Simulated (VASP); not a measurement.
An input for Quantum ESPRESSO's pw.x (written as the equivalent of a VASP run, and not itself run):

```
&CONTROL
  calculation = 'vc-relax'
  pseudo_dir = './pseudo'
  outdir = './out'
  tprnfor = .true.
  tstress = .true.
  nstep = 30
  forc_conv_thr = 0.00039
/
&SYSTEM
  ibrav = 0
  nat = 4
  ntyp = 2
  ecutwfc = 96
  occupations = 'smearing'
  smearing = 'methfessel-paxton'
  degauss = 0.00735
  input_dft = 'pbesol'
  nspin = 2
  starting_magnetization(1) = 0.29
  starting_magnetization(2) = -0.01
/
&ELECTRONS
  conv_thr = 7.3e-09
  electron_maxstep = 100
/
&IONS
/
&CELL
  cell_dofree = 'shape'
/
ATOMIC_SPECIES
  Mn 54.938 Mn.upf
  Sb 121.760 Sb.upf
CELL_PARAMETERS angstrom
     1.9730175   -3.4173666    0.0000000
     1.9730175    3.4173666    0.0000000
     0.0000000    0.0000000    5.3915594
ATOMIC_POSITIONS crystal
  Mn   0.0000000  0.0000000  0.5000000
  Mn   0.0000000  0.0000000  0.0000000
  Sb   0.3333330  0.6666670  0.2500000
  Sb   0.6666670  0.3333330  0.7500000
K_POINTS automatic
  9 9 6 0 0 0
```

Question: Translate this input to VASP (INCAR, KPOINTS, POSCAR, choice of POTCAR).

Answer: One answer among several that fit: 
File KPOINTS:
```
Automatic mesh
0
Gamma
9 9 6
0 0 0
```

POSCAR:
```
MnSb
1
    1.9730174688    -3.4173665732     0.0000000000
    1.9730174688     3.4173665732     0.0000000000
    0.0000000000     0.0000000000     5.3915593818
Mn Sb
2 2
Direct
  0.0000000000   0.0000000000   0.5000000000
  0.0000000000   0.0000000000   0.0000000000
  0.3333330000   0.6666670000   0.2500000000
  0.6666670000   0.3333330000   0.7500000000
```

### INCAR
```
# general
SYSTEM  = MnSb
PREC    = Accurate
ENCUT   = 520
LREAL   = F   # projection in real space or not
LASPH   = T   # aspherical one-centre terms

# electronic loop
EDIFF   = 1E-7
NELM    = 100
ALGO    = Normal   # blocked Davidson
LMAXMIX = 4   # l cut-off of mixed one-centre charges

# smearing
ISMEAR  = 1
SIGMA   = 0.1   # width (eV)

# functional
GGA     = PS

# spin
ISPIN   = 2
MAGMOM  = 2.9 2.9 -0.1 -0.1

# ions
IBRION  = 2
NSW     = 30   # most ionic steps
ISIF    = 4
EDIFFG  = -0.01

# output
LWAVE   = F
LCHARG  = F
LORBIT  = 10
```

POTCAR, in this order: Mn_pv Sb (PBE.64 set). Program: vasp_std.

What does not carry over: the potentials are each code's own (VASP's PAW set, PseudoDojo norm-conserving files in pw.x), so ENCUT and ecutwfc are chosen apart and not converted; conv_thr bounds pw.x's estimated SCF error, while EDIFF bounds the energy change between steps; starting_magnetization is a fraction of the valence charge and MAGMOM a moment in μB, so they match only roughly; forc_conv_thr acts on force components and is met together with etot_conv_thr.

The compound is MnSb in the NiAs type structure. This cell is one point of a volume scan, at 0.97 of the reference volume.
